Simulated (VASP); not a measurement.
All values below come from PBEsol GGA, VASP's PBE PAW potentials (set 64) (plane waves; VASP).

The input files of a VASP run:

**POSCAR**
```
Sc
3.2774430
  0.5000000052  -0.8660253872   0.0000000000
  0.5000000052   0.8660253872   0.0000000000
  0.0000000000   0.0000000000   1.5513523436
Sc
2
Cartesian
  0.5000000052   0.2886757064   0.3878380859
  0.5000000052  -0.2886757064   1.1635142577
```

**KPOINTS**
```
k-points along high-symmetry lines
10
Line-mode
Reciprocal
  0.000000   0.000000   0.000000 ! GAMMA
  0.000000   0.500000   0.000000 ! M

  0.000000   0.500000   0.000000 ! M
 -0.333333   0.666667   0.000000 ! K

 -0.333333   0.666667   0.000000 ! K
  0.000000   0.000000   0.000000 ! GAMMA

  0.000000   0.000000   0.000000 ! GAMMA
  0.000000   0.000000   0.500000 ! A

  0.000000   0.000000   0.500000 ! A
  0.000000   0.500000   0.500000 ! L

  0.000000   0.500000   0.500000 ! L
 -0.333333   0.666667   0.500000 ! H

 -0.333333   0.666667   0.500000 ! H
  0.000000   0.000000   0.500000 ! A

  0.000000   0.500000   0.500000 ! L
  0.000000   0.500000   0.000000 ! M

 -0.333333   0.666667   0.500000 ! H
 -0.333333   0.666667   0.000000 ! K
```

**INCAR**
```
SYSTEM = Sc
PREC = Accurate
ENCUT = 520
EDIFF = 1E-7
NELM = 100
ALGO = Normal
LREAL = .FALSE.
LASPH = .TRUE.
ISMEAR = 0
SIGMA = 0.05
GGA = PS
LMAXMIX = 4
LWAVE = .FALSE.
LCHARG = .FALSE.
LORBIT = 11
ICHARG = 11
```

POTCAR, in this order: Sc_sv (PBE.64 set). Program: vasp_std. Read from the step before: CHGCAR.

The resulting files:

**OSZICAR**
```
       N       E                     dE             d eps       ncg     rms          rms(c)
DAV:   1     0.394002794330E+03    0.39400E+03   -0.11256E+04  2716   0.159E+03
DAV:   2     0.909145161942E+01   -0.38491E+03   -0.37963E+03  3628   0.662E+02
DAV:   3    -0.127612900202E+02   -0.21853E+02   -0.21179E+02  4453   0.184E+02
DAV:   4    -0.134072623008E+02   -0.64597E+00   -0.55614E+00  4064   0.240E+01
DAV:   5    -0.134203270127E+02   -0.13065E-01   -0.12725E-01  4462   0.339E+00
DAV:   6    -0.134205014765E+02   -0.17446E-03   -0.17443E-03  4091   0.371E-01
DAV:   7    -0.134205061786E+02   -0.47022E-05   -0.47020E-05  4463   0.610E-02
DAV:   8    -0.134205062762E+02   -0.97609E-07   -0.97414E-07  4196   0.948E-03
   1 F= -.13420506E+02 E0= -.13417779E+02  d E =-.545509E-02
```

File OUTCAR:
```
 val. band max:        3.8673380638   @ k =   0.0000   0.3333   0.0000

 cond. band min:       3.8961473532   @ k =   0.0000   0.5000   0.4444



 k-point     1 :       0.0000    0.0000    0.0000
  band No.  band energies     occupation
      1     -45.2825      2.00000
      2     -45.1946      2.00000
      3     -24.2430      2.00000
      4     -23.8457      2.00000
      5     -23.8457      2.00000
      6     -23.7671      2.00000
      7     -23.7671      2.00000
      8     -23.7304      2.00000
      9      -1.3949      2.00000
     10       2.1203      2.00000
     11       4.5669      0.00000
     12       5.4474      0.00000
     13       5.4474      0.00000
     14       5.7529      0.00000
     15       5.9318      0.00000

 k-point     2 :       0.0000    0.0556    0.0000
  band No.  band energies     occupation
      1     -45.2807      2.00000
      2     -45.1940      2.00000
      3     -24.2382      2.00000
      4     -23.8547      2.00000
      5     -23.8489      2.00000
      6     -23.7766      2.00000
      7     -23.7681      2.00000
      8     -23.7327      2.00000
      9      -1.3250      2.00000
     10       2.1786      2.00000
     11       4.4954      0.00000
     12       5.3029      0.00000
     13       5.4990      0.00000
     14       5.8569      0.00000
     15       5.9011      0.00000

 k-point     3 :       0.0000    0.1111    0.0000
  band No.  band energies     occupation
      1     -45.2756      2.00000
      2     -45.1924      2.00000
      3     -24.2243      2.00000
      4     -23.8805      2.00000
      5     -23.8578      2.00000
      6     -23.8037      2.00000
      7     -23.7714      2.00000
      8     -23.7395      2.00000
      9      -1.1182      2.00000
     10       2.3454      2.00000
     11       4.3077      0.00000
     12       5.0282      0.00000
     13       5.6520      0.00000
     14       5.7556      0.00000
     15       6.0110      0.00000

...
```

The density is held fixed in this step, so its total energy and stress have no physical meaning. Sc is a metal: the "val. band max" and "cond. band min" are only the levels next to this run's Fermi level, not the edges of a gap. That Fermi level and the occupations come from filling the points of the path alone, so the true Fermi level has to be taken from a run on a full k-mesh.

The compound is Sc in the hcp structure. It was relaxed first, which changed the volume by -5 %.
